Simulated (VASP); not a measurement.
VASP runs on Hf (hcp) share one base input (PBE GGA, plane waves, VASP's PBE PAW potentials (set 64)) and change the settings named in each case.

INCAR:
```
SYSTEM = Hf
PREC = Accurate; ENCUT = 400; LREAL = F
LASPH = T
EDIFF = 1E-6; NELM = 100; ALGO = Normal
LMAXMIX = 6
ISMEAR = 1; SIGMA = 0.1
GGA = PE
ISIF = 2
LWAVE = F; LCHARG = F
```

POSCAR:
```
Hf
1
    1.5938310000    -2.7544560000     0.0000000000
    1.5938310000     2.7544560000     0.0000000000
    0.0000000000     0.0000000000     5.0520990000
Hf
2
Direct
  0.3333330000   0.6666670000   0.2500000000
  0.6800790000   0.3467450000   0.7500000000
```

File KPOINTS:
```
Automatic mesh
0
Gamma
12 12 7
0 0 0
```

POTCAR, in this order: Hf_pv (PBE.64 set). Program: vasp_std.

| change | E(σ→0) (eV/atom) | pressure (GPa) |
|---|---|---|
| base run | -9.9219 | 1.29 |
| GGA = RE | -9.5776 | ? |
| GGA = AM | -10.2627 | -3.17 |
| GGA = PS | -10.4946 | -3.25 |
| IVDW = 13 | -10.1329 | -0.24 |

Problem. Some entries are withheld; supply them.

Solution. 
- GGA = RE, pressure (GPa): 3.35

Energies of different potentials or functionals have different zeros. Unless said otherwise, spin-orbit coupling is left out, though it shifts the bands of the heavy elements here.

Left out are runs that ran out of time, are held back, or changed the cell or the kind of run, fixed moments of cells without a moment, rows past the twelfth, gaps on odd meshes, pressures of charged cells and columns that move by less than the noise.

The compound is Hf in the hcp structure. The cell was not relaxed at this level, it is distorted from the ideal structure.
